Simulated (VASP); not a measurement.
Here is the system:

```
NbC
1.0
    0.00000     2.22408     2.22408
    2.22408     0.00000     2.22408
    2.22408     2.22408     0.00000
Nb C
1 1
Direct
  0.00000   0.00000   0.00000
  0.50000   0.50000   0.50000
```

All values below come from PBEsol GGA, VASP's PBE PAW potentials (set 64) (plane waves; VASP). Run with 600 eV cut-off, 14×14×14 Γ-centred mesh, first-order Methfessel-Paxton smearing of 0.10 eV, potentials Nb_sv C.

Each relaxation starts from this cell; other phases were not tried.

Question: The cell is relaxed at 1 GPa. What happens?

Answer: The volume per atom goes from 11.00 to 10.96 Å³ (-0.3 %), and the cell becomes a = b = c = 4.443 Å, α = β = γ = 90.00°, space group Fm-3m.

Question: The cell is relaxed at 15 GPa. What happens?

Answer: The volume per atom goes from 11.00 to 10.54 Å³ (-4.2 %), and the cell becomes a = 4.385 Å, b = 4.385 Å, c = 4.385 Å, α = 90.00°, β = 90.00°, γ = 90.00°, space group Fm-3m.

Failed runs are left out, and for metals the shear rows, which the mesh's noise covers.

The compound is NbC in the rock salt structure. The electron count is odd and the run is not spin-polarised, which forces a metal.
